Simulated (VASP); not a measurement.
# Interstitial C in a supercell of Al, part 3 of 3

Wanted: what interstitial C costs in Al and how the lattice relaxes round it.

VASP 6.6.1, plane waves and PAW; the level of theory is named at each step.

So far. Step 4 (Reference C): The run ended after 3 ionic steps, 0.007 eV below its first step, once forces and stress met EDIFFG = -0.02. Step 4 (Reference C): Energy at zero smearing: -19.26447 eV.

### 5. The defect cell

This step: PBEsol; plane waves and PAW (Al, C) (VASP 6.6.1).

System of this step: Al32C. The cell holds 33 atoms: 32 Al and 1 C. Its edges and angles: a = 8.028 Å, b = 8.028 Å, c = 8.028 Å, α = 90.0°, β = 90.0°, γ = 90.0°. It derives from Al. Nearest the centre at fractional (0.125, 0.125, 0.125): C33 at 0.00 Å, Al4 at 1.74 Å, Al5 at 1.74 Å, Al8 at 1.74 Å, Al16 at 1.74 Å, Al29 at 3.33 Å, Al23 at 3.33 Å, Al2 at 3.33 Å.

The host is treated as a metal, since its gap is under 0.3 eV or closed. The run keeps 24 symmetry operations, which cuts the number of k-points but bars distortions that break them. The atoms relax at the host's fixed cell.

The input, INCAR:

```
SYSTEM = Al32C
PREC = Normal
ENCUT = 400
EDIFF = 1E-05
NELM = 120
ISMEAR = 1
SIGMA = 0.2
LREAL = Auto
ALGO = Fast
GGA = PS
NBANDS = 76
LORBIT = 11
LWAVE = .FALSE.
LCHARG = .TRUE.
KPAR = 4
LASPH = .TRUE.
IBRION = 2
NSW = 50
ISIF = 2
EDIFFG = -0.03
POTIM = 0.4
MAXMIX = 40
ISYM = 2
```

The input, POSCAR:

```
Al32C
1.0
    8.0276852284      0.0000000000      0.0000000000
    0.0000000000      8.0276852284      0.0000000000
    0.0000000000      0.0000000000      8.0276852284
Al C
32 1
Direct
    0.5000000000      0.0000000000      0.0000000000
    0.7500000000      0.2500000000      0.0000000000
    0.7500000000      0.0000000000      0.2500000000
    0.0000000000      0.0000000000      0.0000000000
    0.2500000000      0.2500000000      0.0000000000
    0.5000000000      0.5000000000      0.0000000000
    0.7500000000      0.7500000000      0.0000000000
    0.2500000000      0.0000000000      0.2500000000
    0.5000000000      0.2500000000      0.2500000000
    0.7500000000      0.5000000000      0.2500000000
    0.5000000000      0.0000000000      0.5000000000
    0.7500000000      0.2500000000      0.5000000000
    0.7500000000      0.0000000000      0.7500000000
    0.0000000000      0.5000000000      0.0000000000
    0.2500000000      0.7500000000      0.0000000000
    0.0000000000      0.2500000000      0.2500000000
    0.2500000000      0.5000000000      0.2500000000
    0.5000000000      0.7500000000      0.2500000000
    0.0000000000      0.0000000000      0.5000000000
    0.2500000000      0.2500000000      0.5000000000
    0.5000000000      0.5000000000      0.5000000000
    0.7500000000      0.7500000000      0.5000000000
    0.2500000000      0.0000000000      0.7500000000
    0.5000000000      0.2500000000      0.7500000000
    0.7500000000      0.5000000000      0.7500000000
    0.0000000000      0.7500000000      0.2500000000
    0.0000000000      0.5000000000      0.5000000000
    0.2500000000      0.7500000000      0.5000000000
    0.0000000000      0.2500000000      0.7500000000
    0.2500000000      0.5000000000      0.7500000000
    0.5000000000      0.7500000000      0.7500000000
    0.0000000000      0.7500000000      0.7500000000
    0.1250000000      0.1250000000      0.1250000000
```

The input, KPOINTS:

```
Automatic mesh
0
Monkhorst-Pack
4 4 4
0 0 0
```

PAW data sets: Al and C (PBE family, release 64).

The run is started by

```sh
> mpirun -np 4 vasp_std
```

What it wrote:

```text
[banner, memory and clock lines left out]
running    4 mpi-ranks, on    1 nodes
 distrk:  each k-point on    1 cores,    4 groups
 distr:  one band on    1 cores,    1 groups

 POSCAR found type information on POSCAR AlC
 POSCAR found :  2 types and      33 ions
 [... a notice as in an earlier step ...]

 LDA part: xc-table for (Slater+PW92), standard interpolation
 POSCAR, INCAR and KPOINTS ok, starting setup
 FFT: planning ... GRIDC
 FFT: planning ... GRID_SOFT
 FFT: planning ... GRID
 WAVECAR not read
 entering main loop
       N       E                     dE             d eps       ncg     rms          rms(c)
DAV:   1     0.104873181676E+03    0.10487E+03   -0.29982E+04   608   0.859E+02
DAV:   2    -0.127653624139E+03   -0.23253E+03   -0.21716E+03   720   0.133E+02
DAV:   3    -0.144593180086E+03   -0.16940E+02   -0.16475E+02   728   0.309E+01
DAV:   4    -0.144912839944E+03   -0.31966E+00   -0.31813E+00   728   0.483E+00
DAV:   5    -0.144916482438E+03   -0.36425E-02   -0.36387E-02   712   0.570E-01    0.148E+01
RMM:   6    -0.137868707908E+03    0.70478E+01   -0.22233E+01   608   0.826E+00    0.566E+00
RMM:   7    -0.137412198111E+03    0.45651E+00   -0.11778E+00   608   0.288E+00    0.362E+00
RMM:   8    -0.137236896061E+03    0.17530E+00   -0.32146E-01   609   0.119E+00    0.113E+00
RMM:   9    -0.137209070069E+03    0.27826E-01   -0.47583E-02   608   0.561E-01    0.324E-01
RMM:  10    -0.137208856103E+03    0.21397E-03   -0.84601E-03   610   0.264E-01    0.237E-01
RMM:  11    -0.137208940362E+03   -0.84259E-04   -0.20017E-03   620   0.110E-01    0.533E-02
RMM:  12    -0.137208889864E+03    0.50498E-04   -0.31251E-04   609   0.491E-02    0.195E-02
RMM:  13    -0.137208893747E+03   -0.38831E-05   -0.80625E-05   562   0.271E-02
   1 F= -.13720889E+03 E0= -.13720843E+03  d E =-.137209E+03
 curvature:   0.00 expect dE= 0.000E+00 dE for cont linesearch  0.000E+00
 trial: gam= 0.00000 g(F)=  0.303E+01 g(S)=  0.000E+00 ort = 0.000E+00 (trialstep = 0.100E+01)
 search vector abs. value=  0.303E+01
 bond charge predicted
       N       E                     dE             d eps       ncg     rms          rms(c)
DAV:   1    -0.138878645076E+03   -0.16698E+01   -0.16610E+01   684   0.142E+01    0.354E+00
RMM:   2    -0.138670879896E+03    0.20777E+00   -0.30234E+00   608   0.493E+00    0.113E+00
RMM:   3    -0.138664951667E+03    0.59282E-02   -0.22919E-01   608   0.159E+00    0.873E-01
RMM:   4    -0.138656853186E+03    0.80985E-02   -0.43786E-02   608   0.644E-01    0.511E-01
RMM:   5    -0.138650829857E+03    0.60233E-02   -0.22557E-02   609   0.343E-01    0.604E-01
RMM:   6    -0.138650781003E+03    0.48855E-04   -0.85088E-03   611   0.229E-01    0.623E-01
RMM:   7    -0.138650740796E+03    0.40207E-04   -0.87826E-04   609   0.971E-02    0.350E-01
RMM:   8    -0.138650517161E+03    0.22363E-03   -0.15578E-03   611   0.803E-02    0.230E-01
RMM:   9    -0.138650481875E+03    0.35286E-04   -0.20269E-04   583   0.356E-02    0.106E-01
RMM:  10    -0.138650467116E+03    0.14759E-04   -0.35219E-05   493   0.151E-02    0.401E-02
RMM:  11    -0.138650462974E+03    0.41419E-05   -0.68372E-06   392   0.829E-03
   2 F= -.13865046E+03 E0= -.13865467E+03  d E =-.144157E+01
[...]
3 F= -.13865445E+03 E0= -.13865893E+03  d E =-.144555E+01
[...]
4 F= -.13869102E+03 E0= -.13869573E+03  d E =-.365721E-01
[...]
5 F= -.13871102E+03 E0= -.13871567E+03  d E =-.565720E-01
[...]
6 F= -.13871899E+03 E0= -.13872379E+03  d E =-.645465E-01
[...]
7 F= -.13872281E+03 E0= -.13872732E+03  d E =-.381930E-02
[...]
8 F= -.13872393E+03 E0= -.13872813E+03  d E =-.493389E-02
 curvature:  -1.51 expect dE=-0.139E-02 dE for cont linesearch -0.193E-05
 trial: gam= 0.28427 g(F)=  0.920E-03 g(S)=  0.000E+00 ort =-0.718E-04 (trialstep = 0.167E+01)
 search vector abs. value=  0.120E-02
 bond charge predicted
       N       E                     dE             d eps       ncg     rms          rms(c)
DAV:   1    -0.138724842266E+03   -0.92049E-03   -0.15700E-02   624   0.402E-01    0.776E-02
RMM:   2    -0.138724709736E+03    0.13253E-03   -0.11666E-03   608   0.107E-01    0.591E-02
RMM:   3    -0.138724723197E+03   -0.13461E-04   -0.13600E-04   604   0.386E-02    0.675E-02
RMM:   4    -0.138724724622E+03   -0.14254E-05   -0.17307E-05   379   0.150E-02
   9 F= -.13872472E+03 E0= -.13872868E+03  d E =-.797207E-03
 trial-energy change:   -0.000797  1 .order   -0.000833   -0.001507   -0.000159
 step:   1.8726(harm=  1.8726)  dis= 0.00232  next Energy=  -138.724770 (dE=-0.842E-03)
 reached required accuracy - stopping structural energy minimisation
```

Elapsed: 2.2 min, on 4 MPI ranks of Intel Xeon Platinum 8488C (Sapphire Rapids), shared host; peak memory 1.3 GiB.

Parts of OUTCAR (step 5):

```text
   k-points           NKPTS =      4   k-points in BZ     NKDIM =      4   number of bands    NBANDS=     76

   NELECT =     100.0000    total number of electrons

 E-fermi :   8.1876

 k-point     1 :       0.1250    0.1250    0.1250
  band No.  band energies     occupation
    ...
     47       7.9065      2.06313
     48       7.9065      2.06313
     49       8.0227      1.99211
     50       8.0227      1.99211
     51       8.2389      0.58152
     52       8.7182     -0.00114
     53       8.8187     -0.00008
     54       8.8576     -0.00002
     55       8.8576     -0.00002
     56       8.9582     -0.00000
    ...

  Total        6.3213636      6.3213636      6.3213636      0.0000000      0.0000000      0.0000000
  in kB       19.5771896     19.5771896     19.5771896      0.0000000      0.0000000      0.0000000
  external PRESSURE =      19.5771896 kB  Pullay stress =       0.0000000 kB

 POSITION                                       TOTAL-FORCE (eV/Angst)
 -----------------------------------------------------------------------------------
      4.03132      8.00411      8.00411        -0.000436     -0.004334     -0.004334
      6.00328      2.03050      8.00411         0.000436      0.004334     -0.004334
      6.00328      8.00411      2.03050         0.000436     -0.004334      0.004334
      7.92027      7.92027      7.92027         0.005450      0.005450      0.005450
      2.11434      2.11434      7.92027        -0.005450     -0.005450      0.005450
      4.03481      4.03481      8.02391        -0.003127     -0.003127      0.003487
      5.99980      5.99980      8.02391         0.003127      0.003127      0.003487
      2.11434      7.92027      2.11434        -0.005450      0.005450     -0.005450
      4.03132      2.03050      2.03050        -0.000436      0.004334      0.004334
      5.99980      4.03481      2.01069         0.003127     -0.003127     -0.003487
      4.03481      8.02391      4.03481        -0.003127      0.003487     -0.003127
      5.99980      2.01069      4.03481         0.003127     -0.003487     -0.003127
      5.99980      8.02391      5.99980         0.003127      0.003487      0.003127
      8.00411      4.03132      8.00411        -0.004334     -0.000436     -0.004334
      2.03050      6.00328      8.00411         0.004334      0.000436     -0.004334
      7.92027      2.11434      2.11434         0.005450     -0.005450     -0.005450
      2.03050      4.03132      2.03050         0.004334     -0.000436      0.004334
      4.03481      5.99980      2.01069        -0.003127      0.003127     -0.003487
      8.00411      8.00411      4.03132        -0.004334     -0.004334     -0.000436
      2.03050      2.03050      4.03132         0.004334      0.004334     -0.000436
      4.02646      4.02646      4.02646        -0.002640     -0.002640     -0.002640
      6.00815      6.00815      4.02646         0.002640      0.002640     -0.002640
      2.03050      8.00411      6.00328         0.004334     -0.004334      0.000436
      4.03481      2.01069      5.99980        -0.003127     -0.003487      0.003127
[...]
-----------------------------------------------------------------------------------
    total drift:                               -0.000000     -0.000000      0.000000

  FREE ENERGIE OF THE ION-ELECTRON SYSTEM (eV)
  ---------------------------------------------------
  free  energy   TOTEN  =      -138.7247246222 eV

  energy  without entropy=     -138.7365859112  energy(sigma->0) =     -138.72867839

[... 6 parts as in an earlier step ...]

[... 9 further parts left out ...]
```

The run keeps the 24 symmetry operations of its start, so it cannot find a distortion of lower symmetry.

The steps of the relaxation:

```csv
step,energy less that of the first step (eV),largest force (eV/Å)
1,0.0000,4.4058
2,-1.4416,0.2327
3,-1.4456,0.2500
4,-1.4821,0.1547
5,-1.5021,0.1471
6,-1.5101,0.0689
7,-1.5139,0.0391
8,-1.5150,0.0720
9,-1.5158,0.0094
```

The atoms that moved most (Å):

```csv
atom,dx,dy,dz,length
Al4,-0.107,-0.107,-0.107,0.186
Al5,0.107,0.107,-0.107,0.186
Al8,0.107,-0.107,0.107,0.186
Al16,-0.107,0.107,0.107,0.186
Al1,0.017,-0.024,-0.024,0.038
Al19,-0.024,-0.024,0.017,0.038
Al14,-0.024,0.017,-0.024,0.038
Al2,-0.017,0.024,-0.024,0.038
```

The relaxed structure:

```cif
data_structure
_symmetry_space_group_name_H-M 'P 1'
_symmetry_Int_Tables_number 1
_cell_length_a 8.0277
_cell_length_b 8.0277
_cell_length_c 8.0277
_cell_angle_alpha 90.000
_cell_angle_beta 90.000
_cell_angle_gamma 90.000
_cell_volume 517.33
loop_
_atom_site_label
_atom_site_type_symbol
_atom_site_fract_x
_atom_site_fract_y
_atom_site_fract_z
_atom_site_occupancy
Al1 Al 0.50218 0.99706 0.99706 1
Al2 Al 0.74782 0.25294 0.99706 1
Al3 Al 0.74782 0.99706 0.25294 1
Al4 Al 0.98662 0.98662 0.98662 1
Al5 Al 0.26338 0.26338 0.98662 1
Al6 Al 0.50261 0.50261 0.99953 1
Al7 Al 0.74739 0.74739 0.99953 1
Al8 Al 0.26338 0.98662 0.26338 1
Al9 Al 0.50218 0.25294 0.25294 1
Al10 Al 0.74739 0.50261 0.25047 1
Al11 Al 0.50261 0.99953 0.50261 1
Al12 Al 0.74739 0.25047 0.50261 1
Al13 Al 0.74739 0.99953 0.74739 1
Al14 Al 0.99706 0.50218 0.99706 1
Al15 Al 0.25294 0.74782 0.99706 1
Al16 Al 0.98662 0.26338 0.26338 1
Al17 Al 0.25294 0.50218 0.25294 1
Al18 Al 0.50261 0.74739 0.25047 1
Al19 Al 0.99706 0.99706 0.50218 1
Al20 Al 0.25294 0.25294 0.50218 1
Al21 Al 0.50157 0.50157 0.50157 1
Al22 Al 0.74843 0.74843 0.50157 1
Al23 Al 0.25294 0.99706 0.74782 1
Al24 Al 0.50261 0.25047 0.74739 1
Al25 Al 0.74843 0.50157 0.74843 1
Al26 Al 0.99706 0.74782 0.25294 1
Al27 Al 0.99953 0.50261 0.50261 1
Al28 Al 0.25047 0.74739 0.50261 1
Al29 Al 0.99706 0.25294 0.74782 1
Al30 Al 0.25047 0.50261 0.74739 1
Al31 Al 0.50157 0.74843 0.74843 1
Al32 Al 0.99953 0.74739 0.74739 1
C33 C 0.12500 0.12500 0.12500 1
```

Numbers from this step:

```
electronic cycles       : 62
electrons               : 100
free energy (TOTEN)     : -138.7247 eV
energy at zero smearing : -138.7287 eV
Fermi energy            : 8.188 eV
metallic                : yes
```

Valence density in the ac plane at fractional y = 0.125, through the centre, with atoms of C within 0.45 Å of it. It is the smooth field of the valence electrons, not physical close to the nuclei.

Ten steps, logarithmic in the rise over the least value, from '_' (0.2 e/Å³) to '@' (1.6 e/Å³), each cell a mean:
```
::--====--::..::::--------------------::::..
....____....::::------------------------::::
::..____..::::--------------::------------::
::::....::::--------------------------------
----::::------------::::----------::--------
--------------------::----------------------
----::::------------------------------------
--::::::::------::--------------------::----
--::::::::------::--------------------------
----::::------------------------------------
----------------------------------::--------
----::::------------------------::::--------
::::....::::--------------------------------
::..____..::::------------::::------------::
....____....::::------------------------::::
::--====--::..::::--------------------::::..
==**####**==::..::::----------------::::..::
**%%@@@@%%**--....::------::::------::....--
##@@@@@@@@##==____..::--::::::::--::..____==
##@@@@@@@@##==____..::--::::::::--::..____==
**%%@@@@%%**--....::------::::------::....--
==**####**==::..::::----------------::::..::
```
Columns run along a (8.0 Å), rows up along c (8.0 Å). Atoms in or near the plane, at fractional coordinates: C at (0.13, 0.13).

The run ended after 9 ionic steps, 1.516 eV below its first step, once the forces on the free atoms met EDIFFG = -0.03.

C is held at its start by the symmetry kept, and its nearest atoms are 4 Al at 1.92 Å.

### 6. Formation energies

This step: point defect, PBEsol; plane waves and PAW (VASP 6.6.1).

This step runs nothing: it gathers the runs above.

This step gave:

```yaml
formation_energy_of_the_neutral_defect: 2.007 eV
```

Formation energy:

```csv
formation energy (eV),largest move (Å)
2.007,0.186
```

The formation energy is the energy of the relaxed defect cell less that of the perfect cell, with each removed atom booked to its reference and each added atom taken from it.

References, in eV an atom: C -9.632 (crystal Fd-3m) and Al -4.097 (the host). They were run at the supercell's cutoff and functional, without U, and count each element from its own phase.

### 7. Summary of results

- formation energy at charge 0: 2.007 eV

Interstitial C costs 2.01 eV at the one site run, which need not be the lowest, with every exchanged atom at the energy of its element. C is held at its start by the symmetry kept, and its nearest atoms are 4 Al at 1.92 Å. With metallic smearing the value can move by tenths of an eV with the k mesh. The supercell of 32 atoms is small, so interactions between images remain.

[Lines on the potential files, build, host, timing and source positions are cut from VASP's logs without a mark.]

[Logs are printed without paths, hosts, clocks, repeated set-up lines and the standing remarks that a program may print on its own settings, such as how far it seeks lower states.]

[Hosts, paths, dates, database ids (printed as entryN), source tags and the programs' standing remarks are cut or masked in the printed files.]

[Runs that stopped without an error message from VASP are left out.]

[In band tables of VASP the shares of atoms and orbitals are scaled to a sum of 1 inside the atoms' spheres.]
